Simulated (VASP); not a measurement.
OSZICAR of a VASP run on Li$_{2}$S (antifluorite):

### OSZICAR
```
       N       E                     dE             d eps       ncg     rms          rms(c)
DAV:   1     0.382782312523E+02    0.38278E+02   -0.58948E+03   400   0.121E+03
DAV:   2    -0.129131898154E+02   -0.51191E+02   -0.49125E+02   512   0.219E+02
DAV:   3    -0.191035310070E+02   -0.61903E+01   -0.61666E+01   704   0.622E+01
DAV:   4    -0.194026562584E+02   -0.29913E+00   -0.29882E+00   604   0.150E+01
DAV:   5    -0.194083547661E+02   -0.56985E-02   -0.56971E-02   610   0.188E+00    0.422E+00
DAV:   6    -0.172559201248E+02    0.21524E+01   -0.82460E-01   594   0.777E+00    0.439E+00
DAV:   7    -0.171741645249E+02    0.81756E-01   -0.31236E-01   460   0.634E+00    0.156E+00
DAV:   8    -0.181280541191E+02   -0.95389E+00   -0.45987E-01   486   0.579E+00    0.120E+00
DAV:   9    -0.172916688768E+02    0.83639E+00   -0.19488E-01   432   0.524E+00    0.685E-01
DAV:  10    -0.170417259195E+02    0.24994E+00   -0.17637E-01   472   0.568E+00    0.176E-01
DAV:  11    -0.170447621476E+02   -0.30362E-02   -0.36136E-03   552   0.814E-01    0.184E-01
DAV:  12    -0.173347841459E+02   -0.29002E+00   -0.10106E-01   404   0.479E+00    0.299E-01
DAV:  13    -0.173376939852E+02   -0.29098E-02   -0.13432E-02   408   0.171E+00    0.382E-01
DAV:  14    -0.173182055595E+02    0.19488E-01   -0.34901E-03   404   0.882E-01    0.468E-01
DAV:  15    -0.173193538557E+02   -0.11483E-02   -0.26470E-04   614   0.166E-01    0.497E-01
DAV:  16    -0.173367107840E+02   -0.17357E-01   -0.64985E-03   404   0.111E+00    0.263E-01
DAV:  17    -0.173477077918E+02   -0.10997E-01   -0.53130E-03   404   0.902E-01    0.121E-01
DAV:  18    -0.173522587612E+02   -0.45510E-02   -0.21387E-03   408   0.652E-01    0.220E-01
DAV:  19    -0.173530399830E+02   -0.78122E-03   -0.12128E-03   436   0.440E-01    0.708E-02
DAV:  20    -0.173531893919E+02   -0.14941E-03   -0.28777E-04   428   0.240E-01    0.961E-03
DAV:  21    -0.173532173011E+02   -0.27909E-04   -0.25545E-05   432   0.773E-02    0.953E-03
DAV:  22    -0.173532317073E+02   -0.14406E-04   -0.15025E-05   472   0.520E-02    0.161E-02
DAV:  23    -0.173532629407E+02   -0.31233E-04   -0.13630E-05   408   0.546E-02    0.376E-03
DAV:  24    -0.173532652426E+02   -0.23019E-05   -0.12894E-06   516   0.145E-02    0.436E-03
DAV:  25    -0.173532674458E+02   -0.22032E-05   -0.32690E-07   470   0.610E-03    0.258E-03
DAV:  26    -0.173532683219E+02   -0.87604E-06   -0.19221E-07   406   0.673E-03    0.122E-03
DAV:  27    -0.173532688367E+02   -0.51478E-06   -0.25711E-08   264   0.262E-03    0.113E-03
DAV:  28    -0.173532688825E+02   -0.45883E-07   -0.40616E-08   228   0.310E-03
   1 F= -.17353269E+02 E0= -.17353269E+02  d E =-.112132E-22
```

**Question.** Which electronic solver shows in the log?

**Answer.** It is blocked Davidson (ALGO = Normal, or the opening steps of other solvers). The INCAR had ALGO = Normal.

**Question.** Can the final energy be trusted as converged?

**Answer.** Self-consistency was reached. It stopped with EDIFF = 1E-7, NELM = 100 (r2SCAN meta-GGA, plane waves, VASP's PBE PAW potentials (set 64)).

The compound is Li2S in the antifluorite structure. This cell is one point of a volume scan, at 0.94 of the reference volume.
